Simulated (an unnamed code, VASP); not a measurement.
**HfTe2 (1T-HfTe2 monolayer) in two plane-wave programs**

Aim: how closely do two programs agree when they are given the same cell, functional and k mesh?

Program: the unnamed code. Level of theory: plane waves, with VASP 6.6.1 beside it; band structure at PBE with D3(BJ), spin-orbit coupling, single point at PBE with D3(BJ) and band structure at PBE with D3(BJ). Results are calculated unless marked as measured.

**1. The structure**

The cell holds 3 atoms: 1 Hf and 2 Te. Cell: a = 3.911 Å, b = 3.911 Å, c = 22.000 Å, α = 90.0°, β = 90.0°, γ = 120.0°. Vacuum lies along c.

**2. The unnamed code: band structure, PBE with D3(BJ), spin-orbit coupling**

The unnamed code runs on its fully relativistic PAW (standard-fr) files.

Levels along a path test the potential and the projectors away from the mesh points.

input.yaml

```yaml
crystal:
  lattice:
    - [3.9108628569, 0.0, 0.0]
    - [-1.9554314285, 3.3869065848, 0.0]
    - [0.0, 0.0, 22.0]
  atoms:
    - { symbol: Hf, position: [0.0, 0.0, 0.5] }
    - { symbol: Te, position: [0.3333333333, 0.6666666667, 0.4191187066] }
    - { symbol: Te, position: [0.6666666667, 0.3333333333, 0.5808812934] }
hamiltonian:
  xc: pbe
  pseudopotentials: { kind: paw_fr }
  dispersion: d3bj
magnetization:
  noncollinear: true
  spin_orbit: true
kpoints:
  mp_grid: { grid: [9, 9, 1] }
  band_path:
    path:
      - [0.0, 0.0, 0.0]
      - [0.03846, 0.0, 0.0]
      - [0.07692, 0.0, 0.0]
      - [0.15385, 0.0, 0.0]
      - [0.19231, 0.0, 0.0]
      - [0.26923, 0.0, 0.0]
      - [0.30769, 0.0, 0.0]
      - [0.34615, 0.0, 0.0]
      - [0.42308, 0.0, 0.0]
      - [0.46154, 0.0, 0.0]
      - [0.5, 0.0, 0.0]
      - [0.48718, 0.02564, 0.0]
      - [0.47436, 0.05128, 0.0]
      - [0.44872, 0.10256, 0.0]
      - [0.4359, 0.12821, 0.0]
      - [0.41026, 0.17949, 0.0]
      - [0.39744, 0.20513, 0.0]
      - [0.37179, 0.25641, 0.0]
      - [0.35897, 0.28205, 0.0]
      - [0.34615, 0.30769, 0.0]
      - [0.33333, 0.33333, 0.0]
      - [0.30769, 0.30769, 0.0]
      - [0.25641, 0.25641, 0.0]
      - [0.23077, 0.23077, 0.0]
      - [0.20513, 0.20513, 0.0]
      - [0.15385, 0.15385, 0.0]
      - [0.12821, 0.12821, 0.0]
      - [0.07692, 0.07692, 0.0]
      - [0.05128, 0.05128, 0.0]
      - [0.0, 0.0, 0.0]
    npoints: 1
scf:
  occupations: { method: gaussian, width: 0.03 }
  n_extra_bands: 14
efield:
  axis: 3
  dipole_correction: true
  ramp_width: 0.04
output:
  forces: true
  eigenvalues: true
```

Started as:

```sh
$ dft run input.yaml --threads 4 --pin off --max-ram 9216MiB --backend cpu --events-out ev --progress --plain --runs-dir out
```

Numbers of over 12 decimals in the logs are rounded to 6 here.

Output:

```text
scf.n_extra_bands = 14 over 58 filled bands (N_el = 58.0): the run solves 72 bands
Engine: dft, aarch64-unknown-linux-gnu
Pseudopotentials: kind: paw_fr
Pseudopotential: Hf, paw_fr, valence charge 26, recommended cutoff 420 eV (normal), Hf.paw#standard-fr
Pseudopotential: Te, paw_fr, valence charge 16, recommended cutoff 420 eV (normal), Te.paw#standard-fr
Functional definition: PBE
  parameter kappa = 0.804
  parameter beta = 0.066725
  exchange = pbe_x(kappa = kappa, mu = beta*pi^2/3)
  correlation = pbe_c(beta = beta)
non-collinear run that drives no moment, with spin-orbit: no starting moment large enough to seed its density (crystal.atoms[].spin), no starting occupations that ask for one, no magnetisation constraint and no magnetic field, so the semilocal B_xc is pinned to zero
Crystal: 3 atoms, lattice volume = 291.406 Å³
Basis set: ecut = 420 eV, 5797 PW (Γ), exchange–correlation on 54×54×300 points (8 copies of the dense FFT grid, shifted against one another)
Bands: 72, of which v1, the nominal top of the filled ones, is band 58 counted from 1 (57 counted from 0)
Symmetry: 6 space group operations + 6 with time reversal
k-points: 12 of 81 (time reversal used)
Projection manifold: j_resolved (fully-relativistic pseudo-atomic orbitals)
Non-local potential: Hf, projectors of the file, l = 0: 3, l = 1: 4, l = 2: 4, l = 3: 6
Non-local potential: Te, projectors of the file, l = 0: 2, l = 1: 4, l = 2: 4, l = 3: 4
PAW form: soft (Blöchl's): semilocal exchange-correlation on the pseudo side does not see the compensation charge
PAW one-centre angular grid: Hf, 590 points (default); XC on 64 Gauss nodes
PAW one-centre angular grid: Te, 590 points (default); XC on 64 Gauss nodes
Initial density: superposition of atomic densities (neutral atoms: chi_scale 0, normalization atom)
Initial wavefunctions: pseudopotential atomic-orbital guess
Functional: x = pbe(κ = 0.804, μ = 0.219515), c = pbe(β = 0.066725)
iter 1 solved again at ethr=1.89e-3 eV; its pass at ethr=3.10e-3 eV (dr2=1.10e0 eV) is discarded
SCF iter   1: F=—  HF=-29708.968225 eV  |F-HF|=—  |Δ(HF+E_count)|=         —  Δρ=1.62e-2  dr2=1.09e0  dr2_m=0.00e0 (ungated)  ethr=1.89e-3  |M|=0.00e0 ∫|m|=0.00e0 μB  |m|>n=0.0e0 m-floor=0.0e0 τ_xc=0.0e0  β_m=1.00  p=0.000 e·Å  D=8.75e-15 V/Å  ΔV_dip=-0.00 eV  dr2_dipole=8.71e-10  V_vac-E_F(+/−)=5.54/5.54 eV  ⟨swp⟩=2.9  Hψ=5340  notcnv=0  defer=2
efield: sawtooth ramp at fractional position 0.9800 (placed from the atoms, in the widest stretch of the axis that holds none; the zero of the levels goes with the place), width 0.0400; the density the first Hamiltonian is built on has a dipole p = 0.000 e·Å; the dipole correction subtracts the counter field D = 8.75e-15 V/Å, which shifts the + side's vacuum level by -0.00 eV against the − side's; the planar-averaged density in the ramp window peaks in size at 4.6e-6 e/Å³
preconditioner: auto → LDOS  [insulator: Δε(μ)=0.109 eV  Ē_g=11.490 eV  σ=0.030 eV  W_gap=0.83  n_scr=56 (ndim 8)  ℏωp=11.9 eV  f_vac=0.666  D(μ)=1.74/eV (n_scr^D=6)  ε∞_Penn≈2.1  β→1.0]
spin=Noncollinear: LDOS preconditioning applied to the charge; magnetization (m_x, m_y, m_z) channels mix plain (no charge-response kernel on spin).
SCF iter   2: F=—  HF=-29708.842672 eV  |F-HF|=—  |Δ(HF+E_count)|=   1.26e-1  Δρ=1.02e-2  dr2=4.81e-1  dr2_m=0.00e0 (ungated)  ethr=1.88e-3  |M|=0.00e0 ∫|m|=0.00e0 μB  |m|>n=0.0e0 m-floor=0.0e0 τ_xc=0.0e0  β_m=0.84  p=0.000 e·Å  D=2.89e-5 V/Å  ΔV_dip=-0.00 eV  dr2_dipole=1.51e-10  V_vac-E_F(+/−)=4.26/4.26 eV  ⟨swp⟩=4.1  Hψ=2291  notcnv=0  defer=50
SCF iter   3: F=—  HF=-29708.725800 eV  |F-HF|=—  |Δ(HF+E_count)|=   1.17e-1  Δρ=4.14e-3  dr2=6.63e-2  dr2_m=0.00e0 (ungated)  ethr=8.28e-4  |M|=0.00e0 ∫|m|=0.00e0 μB  |m|>n=0.0e0 m-floor=0.0e0 τ_xc=0.0e0  β_m=0.72  p=0.000 e·Å  D=1.99e-5 V/Å  ΔV_dip=-0.00 eV  dr2_dipole=5.31e-10  V_vac-E_F(+/−)=4.81/4.81 eV  ⟨swp⟩=3.2  Hψ=1760  notcnv=0  defer=68
SCF iter   4: F=—  HF=-29708.698506 eV  |F-HF|=—  |Δ(HF+E_count)|=   2.73e-2  Δρ=1.26e-3  dr2=5.25e-3  dr2_m=0.00e0 (ungated)  ethr=1.14e-4  |M|=0.00e0 ∫|m|=0.00e0 μB  |m|>n=0.0e0 m-floor=0.0e0 τ_xc=0.0e0  β_m=0.70  p=0.000 e·Å  D=5.89e-6 V/Å  ΔV_dip=-0.00 eV  dr2_dipole=3.39e-10  V_vac-E_F(+/−)=4.73/4.73 eV  ⟨swp⟩=2.6  Hψ=1574  notcnv=0  defer=92
SCF iter   5: F=—  HF=-29708.697832 eV  |F-HF|=—  |Δ(HF+E_count)|=   6.74e-4  Δρ=4.39e-4  dr2=8.84e-4  dr2_m=0.00e0 (ungated)  ethr=9.05e-6  |M|=0.00e0 ∫|m|=0.00e0 μB  |m|>n=0.0e0 m-floor=0.0e0 τ_xc=0.0e0  β_m=0.63  p=0.000 e·Å  D=1.01e-6 V/Å  ΔV_dip=-0.00 eV  dr2_dipole=5.67e-14  V_vac-E_F(+/−)=4.69/4.69 eV  ⟨swp⟩=2.0  Hψ=1496  notcnv=0  defer=92
SCF iter   6: F=—  HF=-29708.697644 eV  |F-HF|=—  |Δ(HF+E_count)|=   1.88e-4  Δρ=1.21e-4  dr2=5.02e-5  dr2_m=0.00e0 (ungated)  ethr=1.52e-6  |M|=0.00e0 ∫|m|=0.00e0 μB  |m|>n=0.0e0 m-floor=0.0e0 τ_xc=0.0e0  β_m=0.81  p=-0.000 e·Å  D=-9.22e-7 V/Å  ΔV_dip=0.00 eV  dr2_dipole=2.09e-11  V_vac-E_F(+/−)=4.69/4.69 eV  ⟨swp⟩=2.0  Hψ=1454  notcnv=0  defer=92
SCF iter   7: F=—  HF=-29708.697684 eV  |F-HF|=—  |Δ(HF+E_count)|=   3.99e-5  Δρ=2.60e-5  dr2=4.04e-6  dr2_m=0.00e0 (ungated)  ethr=8.65e-8  |M|=0.00e0 ∫|m|=0.00e0 μB  |m|>n=0.0e0 m-floor=0.0e0 τ_xc=0.0e0  β_m=0.85  p=0.000 e·Å  D=5.17e-7 V/Å  ΔV_dip=-0.00 eV  dr2_dipole=1.01e-11  V_vac-E_F(+/−)=4.69/4.69 eV  ⟨swp⟩=2.0  Hψ=1232  notcnv=0  defer=92
SCF iter   8: F=—  HF=-29708.697685 eV  |F-HF|=—  |Δ(HF+E_count)|=   1.28e-6  Δρ=6.07e-6  dr2=1.05e-7  dr2_m=0.00e0 (ungated)  ethr=6.96e-9  |M|=0.00e0 ∫|m|=0.00e0 μB  |m|>n=0.0e0 m-floor=0.0e0 τ_xc=0.0e0  β_m=0.92  p=0.000 e·Å  D=9.46e-8 V/Å  ΔV_dip=-0.00 eV  dr2_dipole=7.50e-14  V_vac-E_F(+/−)=4.69/4.69 eV  ⟨swp⟩=2.0  Hψ=1198  notcnv=0  defer=92
SCF iter   9: F=-29708.697686 eV  HF=-29708.697686 eV  |F-HF|=8.59e-9  |Δ(HF+E_count)|=   2.61e-7  Δρ=1.17e-6  dr2=3.59e-9  dr2_m=0.00e0 (ungated)  ethr=1.72e-10  |M|=0.00e0 ∫|m|=0.00e0 μB  |m|>n=0.0e0 m-floor=0.0e0 τ_xc=0.0e0  p=0.000 e·Å  D=7.06e-8 V/Å  ΔV_dip=-0.00 eV  dr2_dipole=1.09e-12  V_vac-E_F(+/−)=4.70/4.70 eV  ⟨swp⟩=16.1  Hψ=4618  notcnv=0
SCF 1 converged in 9 iterations: F = -29708.697686 eV  dr2 = 3.59e-9
  greatest PAW one-centre occupation: 0.998 electrons in one spin orbital (limit 2), on the Hf atom at site 0 (counted from 0), in its partial waves of l = 0
NSCF: frozen V_eff on 30 k-points
efield: sawtooth ramp at fractional position 0.9800 (kept from the solve that this one continues, or follows in the run), width 0.0400; the density the first Hamiltonian is built on has a dipole p = 0.000 e·Å; the dipole correction subtracts the counter field D = 7.06e-8 V/Å, which shifts the + side's vacuum level by -0.00 eV against the − side's; the planar-averaged density in the ramp window peaks in size at 4.6e-6 e/Å³
SCF converged after 9 iterations
Magnetization: |M| = 0.0000 μB,  M = (+0.0000, +0.0000, +0.0000) μB
Absolute magnetization: 0.0000 μB (∫|m|)
  site 0: m = (+0.0000, +0.0000, +0.0000) μB, |m| = 0.0000 μB  (R = 1.19 Å)
  site 1: m = (+0.0000, +0.0000, +0.0000) μB, |m| = 0.0000 μB  (R = 1.19 Å)
  site 2: m = (+0.0000, +0.0000, +0.0000) μB, |m| = 0.0000 μB  (R = 1.19 Å)
Free energy (F): -29708.697686 eV
Harris-Foulkes:  -29708.697686 eV  (|F-HF|=8.59e-9)
Internal energy: -29708.695563 eV  (E = F + TS)
E sigma→0 (E₀):  -29708.696624 eV
Entropy (-TS):   -0.002123 eV (-0.708 meV/atom)
Fermi energy:    0.256538 eV
Dipole field:    D = -0.000001 V/Å  (p = -0.000002 e·Å, saw-weighted, corrected)
Work function:   Φ+ = 4.6951 eV   Φ− = 4.6951 eV
Levels:          The Fermi level and band energies are counted from a zero that moves with the ramp; work functions are not
--- Per-component energies (eV) ---
  E_band       = -1278.610630
  E_kinetic    = 783.217144
  E_local      = -59387.940914  (includes V_loc(G=0)·N_el)
  E_nonlocal   = -1864.758434
  E_hartree    = 29499.965692
  E_xc         = -547.914019
  E_vxc        = -473.767987  (∫ρ·V_xc dr)
  E_paw        = -16276.249416  (= ΣΔE_a)
  E_vpaw       = 664.704624  (= ΣTr[D̂ρ^β])
  E_aug_tail   = -0.000401  (compensation charges beyond the density's cutoff)
  E_efield     = 0.000000  (sawtooth field / dipole correction)
  E_vefield    = 0.000000  (∫n·V_field dr)
  E_ewald      = 18085.898529
  E_disp       = -0.913743  (pairwise vdW)
  E_smearing   = -0.002123  (= −TS)
  E_closure    = -0.000000  (closes the sum)
  Σ components = -29708.697686   (vs F -29708.697686, Δ=0.00e0)
--- Forces (eV/Å), atoms counted from 1 ---
  atom   1  Hf     0.00000000     0.00000000    -0.00000059
  atom   2  Te     0.00000000     0.00000000    -0.09720224
  atom   3  Te    -0.00000000    -0.00000000     0.09720352
  max |Σ_I F_I| component: 6.85e-7 eV/Å
--- Band table (eV; the first three rows and the last of 12) ---
  k-point 0: bands = [... 54 lower, 0.4447, 0.4447, 1.0871, 1.0871, 1.0970, 1.0970, 1.2705, 1.2705, ... 10 higher]
  k-point 1: bands = [... 54 lower, -0.4110, -0.4110, 0.2385, 0.2385, 1.1276, 1.1276, 1.7376, 1.7376, ... 10 higher]
  k-point 2: bands = [... 54 lower, -0.9231, -0.9231, -0.3048, -0.3048, 0.7698, 0.7698, 2.1956, 2.1956, ... 10 higher]
  k-point 11: bands = [... 54 lower, -1.9443, -1.9443, -1.9309, -1.9309, 1.9134, 1.9134, 2.2649, 2.2649, ... 10 higher]
```

The job ended after 52 s (4 threads of Arm Neoverse V1, shared host; peak memory 1.9 GiB).

Reading the cycles: dr2 is the Hartree energy of the density residual (eV), the measure of convergence; HF is the Harris–Foulkes estimate of the energy, which meets the free energy F at convergence.

(Continued in part 2 of 2.)

[Lines on the potential files, build, host, timing and source positions are cut from VASP's logs without a mark.]

[Logs are printed without paths, hosts, clocks, repeated set-up lines and the standing remarks that a program may print on its own settings, such as how far it seeks lower states.]

[Hosts, paths, dates, database ids (printed as entryN), source tags and the programs' standing remarks are cut or masked in the printed files.]
